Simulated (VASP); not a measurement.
# Ge13H7 in VASP: further runs, part 2 of 2

VASP 6.6.1.

**4. Single point, PBE**

Input file INCAR:

```
  PREC = Accurate
  ENCUT = 520
  EDIFF = 1E-6
  ISMEAR = -1
  SIGMA = 0.1861
  LREAL = Auto
  LASPH = T
  NELM = 60
  ALGO = Normal
  ISIF = 2
  LWAVE = F
  LCHARG = F
  GGA = PE
  NBANDS = 110
  ISYM = 0
```

Input file KPOINTS:

```
Automatic mesh
0
Gamma
  1 1 1
  0.25 0.25 0.25
```

Input file POSCAR:

```
Ge13H7
1.0
    6.8906340000      0.2594100000      0.1123140000
    0.2594100000      7.1389950000      0.0092880000
    0.1123140000      0.0092880000      7.2079550000
H Ge
7 13
Direct
    0.0565152638      0.5990768278      0.7199501549
    0.4301320624      0.0621601668      1.2185962321
    1.0080948638      0.5788969261      0.6100183809
    0.6318189502      1.0119234594     -0.0736079594
    0.3746071776      0.8330713059      0.9065745837
    0.7314772228      0.0902691685      0.6552918889
    0.7397537866      0.8739876333      1.0614907690
    0.0907850697      0.3226170694      0.9669250291
    0.4891949379      0.2355493050     -0.0077916999
    0.0962553519      0.2880648560      0.5264677193
    0.9531993690      0.5347835772      0.2617644389
    0.5517328784      0.7368819658      0.3385340938
    0.7380843238      0.8211536537      0.7540608844
    0.7272525686      0.5032072074      0.9506539048
    0.1852445944      0.8860292374      0.0881141737
    0.7522073295      0.2449917644      0.3756369320
    0.9801517586      0.9586218330      0.4120757629
    0.4233084042      0.3262951572      0.6464331298
    0.3690591085      0.5016067258      0.1740384855
    0.3131331040      0.7632466274      0.6703579218
```

Potentials or basis: VASP PAW PBE potentials, release 64 (H, Ge_d).

The run is started by

```sh
> cat potpaw_PBE.64/H/POTCAR potpaw_PBE.64/Ge_d/POTCAR > POTCAR
> mpirun -np 1 vasp_std > vasp.out
```

OUTCAR:

```text
PREC = Accurate
   ENCUT = 520
   EDIFF = 1E-6
   ISMEAR = -1
   LREAL = Auto
   LASPH = T
   NELM = 60
   ISIF = 2
   GGA = PE
   ISYM = 0

 ion  position               nearest neighbor table
   1  0.057  0.599  0.720-   3 0.89
   2  0.430  0.062  0.219-
   3  0.008  0.579  0.610-   1 0.89
   4  0.632  0.012  0.926-   9 1.87
   5  0.375  0.833  0.907-  15 1.84  20 1.85
   6  0.731  0.090  0.655-
   7  0.740  0.874  0.061-
   8  0.091  0.323  0.967-  11 2.72  14 2.74   9 2.78  19 2.85
   9  0.489  0.236  0.992-   4 1.87  19 2.39  18 2.62  14 2.62   8 2.78
  10  0.096  0.288  0.526-  18 2.48  16 2.68  17 2.68  11 2.75
  11  0.953  0.535  0.262-  16 2.69   8 2.72  10 2.75  14 2.79  19 2.91
  12  0.552  0.737  0.339-  19 2.50  20 2.86
  13  0.738  0.821  0.754-  14 2.68
  14  0.727  0.503  0.951-   9 2.62  13 2.68   8 2.74  11 2.79  19 2.91
  15  0.185  0.886  0.088-   5 1.84  17 2.72
  16  0.752  0.245  0.376-  17 2.50  10 2.68  11 2.69
  17  0.980  0.959  0.412-  16 2.50  10 2.68  15 2.72
  18  0.423  0.326  0.646-  10 2.48   9 2.62
  19  0.369  0.502  0.174-   9 2.39  12 2.50   8 2.85  14 2.91  11 2.91
  20  0.313  0.763  0.670-   5 1.85  12 2.86
[... 164 lines left out ...]

 k-point     1 :       0.2500    0.2500    0.2500
  band No.  band energies     occupation
      1     -21.3585      2.00000
      2     -21.3474      2.00000
      3     -21.3295      2.00000
      4     -21.3065      2.00000
      5     -21.2858      2.00000
      6     -21.2453      2.00000
[... 98 lines left out ...]
    105       6.1895      0.00000
    106       6.4265      0.00000
 [bands above 106 left out]

------------------------ aborting loop because EDIFF is reached ----------------------------------------

  FORCE on cell =-STRESS in cart. coord.  units (eV):
  Direction    XX          YY          ZZ          XY          YZ          ZX
  --------------------------------------------------------------------------------------
  -------------------------------------------------------------------------------------
  Total       -2.5370849     -4.7784046    -10.9222450     -1.1846181      4.5851149      2.3846580
  in kB      -11.4826546    -21.6266978    -49.4332553     -5.3614920     20.7518835     10.7927817
  external PRESSURE =     -27.5142026 kB  Pullay stress =       0.0000000 kB

 VOLUME and BASIS-vectors are now :
 -----------------------------------------------------------------------------
  energy-cutoff  :      520.00
  volume of cell :      354.00
      direct lattice vectors                 reciprocal lattice vectors
     6.890634000  0.259410000  0.112314000     0.145360072 -0.005279018 -0.002258191
     0.259410000  7.138995000  0.009288000    -0.005279018  0.140267691 -0.000098488
     0.112314000  0.009288000  7.207955000    -0.002258191 -0.000098488  0.138770919

 POSITION                                       TOTAL-FORCE (eV/Angst)
 -----------------------------------------------------------------------------------
      0.62569      4.29815      5.20128        -0.563172     -0.151763     -1.449877
      3.00456      0.55737      1.62452        -0.256122     -0.440250     -0.694076
      0.27446      4.14051      4.40327         0.467339      0.289502      1.195005
      4.46077      0.25763      6.74846        -0.115012      0.213290      0.547439
      2.89921      6.05289      6.58436         0.122590      0.072244     -0.569875
      5.13736      0.84027      4.80631        -0.408573     -0.499740     -0.402661
[... 12 lines left out ...]
      2.69272      3.67832      1.30057        -0.815987      0.500821      0.574635
      2.43097      5.53627      4.87417         0.715337     -0.420630      0.163752
 -----------------------------------------------------------------------------------
    total drift:                               -0.002412     -0.000926     -0.001897

  FREE ENERGIE OF THE ION-ELECTRON SYSTEM (eV)
  ---------------------------------------------------
  free  energy   TOTEN  =       -71.0558858604 eV

  energy  without entropy=      -70.1667668823  energy(sigma->0) =      -70.61132637
```

OSZICAR:

```text
N       E                     dE             d eps       ncg     rms          rms(c)
DAV:   1     0.280317510810E+04    0.28032E+04   -0.80286E+04   258   0.442E+03
DAV:   2     0.534784999951E+03   -0.22684E+04   -0.22048E+04   220   0.119E+03
DAV:   3     0.730119337725E+01   -0.52748E+03   -0.50698E+03   226   0.290E+02
DAV:   4    -0.680800086225E+02   -0.75381E+02   -0.71582E+02   256   0.110E+02
DAV:   5    -0.723355402221E+02   -0.42555E+01   -0.41910E+01   248   0.270E+01    0.727E+00
DAV:   6    -0.711581711575E+02    0.11774E+01   -0.24573E+00   344   0.160E+01    0.371E+00
DAV:   7    -0.710393594689E+02    0.11881E+00   -0.17106E+00   248   0.721E+00    0.131E+00
DAV:   8    -0.710514631681E+02   -0.12104E-01   -0.34027E-01   256   0.540E+00    0.652E-01
DAV:   9    -0.710539356118E+02   -0.24724E-02   -0.47964E-02   248   0.255E+00    0.303E-01
DAV:  10    -0.710552922128E+02   -0.13566E-02   -0.10934E-02   256   0.201E+00    0.958E-02
DAV:  11    -0.710556912814E+02   -0.39907E-03   -0.31869E-03   256   0.100E+00    0.423E-02
DAV:  12    -0.710558412968E+02   -0.15002E-03   -0.14938E-03   272   0.342E-01    0.256E-02
DAV:  13    -0.710558718790E+02   -0.30582E-04   -0.30131E-04   240   0.283E-01    0.110E-02
DAV:  14    -0.710558801072E+02   -0.82283E-05   -0.65093E-05   256   0.133E-01    0.456E-03
DAV:  15    -0.710558858752E+02   -0.57679E-05   -0.54444E-05   232   0.498E-02    0.331E-03
DAV:  16    -0.710558858604E+02    0.14777E-07   -0.33015E-06   176   0.486E-02
   1 F= -.71055886E+02 E0= -.70611326E+02  d E =-.889119E+00
```

Run time: 46 s. Hardware: 1 thread of AMD EPYC 9R45 (Zen 5), shared host; peak memory 0.35 GiB.

Results:

- Free energy: -71.0559 eV
- Pressure: -2.8 GPa
- Largest force: 1.785 eV/Å
- Band gap on the k mesh: zero (an odd number of electrons rules out a gap without spin polarisation)

Forces in eV/Å, atoms in the order of the input:
```
H   -0.563 -0.152 -1.450
H   -0.256 -0.440 -0.694
H    0.467  0.290  1.195
H   -0.115  0.213  0.547
H    0.123  0.072 -0.570
H   -0.409 -0.500 -0.403
H   -0.559 -0.317 -0.496
Ge  -0.141 -0.499 -0.066
Ge   0.609 -1.628 -0.407
Ge   0.400 -0.288 -0.058
Ge  -0.109  0.054 -0.069
Ge   0.694  0.704 -0.168
Ge  -0.172  1.447 -0.237
Ge   0.048 -0.171  0.666
Ge   0.194  0.790  0.713
Ge  -1.211  0.539  0.166
Ge   0.452 -0.809  0.230
Ge   0.650  0.614  0.361
Ge  -0.816  0.501  0.575
Ge   0.715 -0.421  0.164
```

Stress tensor (GPa, compression positive):
```
-1.15 -0.54  1.08
-0.54 -2.16  2.08
 1.08  2.08 -4.94
```

Caveat: the k points lie up to 0.91 Å⁻¹ apart, too coarse for converged energies and pressures of a metal; the atoms stand as in a frame of molecular dynamics.

**5. Overview**

```tsv
cell	smearing	gap on the mesh (eV)	pressure (GPa)	largest force (eV/Å)
as given, atomic positions A	fermi-dirac 0.2585 eV	none	-0.4	2.39
as given, atomic positions B	fermi-dirac 0.2585 eV	none	0.1	2.54
as given, atomic positions C	fermi-dirac 0.1861 eV	none	-2.8	1.78
```

Alike in all rows: task single point; level PBE; potentials or basis VASP PAW PBE potentials, release 64 (H, Ge_d); no spin polarisation; k mesh 1 × 1 × 1, shifted; cutoff (eV) 520.

Caveats: all runs use coarse meshes; the atoms stand as in a frame of molecular dynamics.

Total energies depend on the potentials used, so only differences within one code and one set of settings carry meaning.
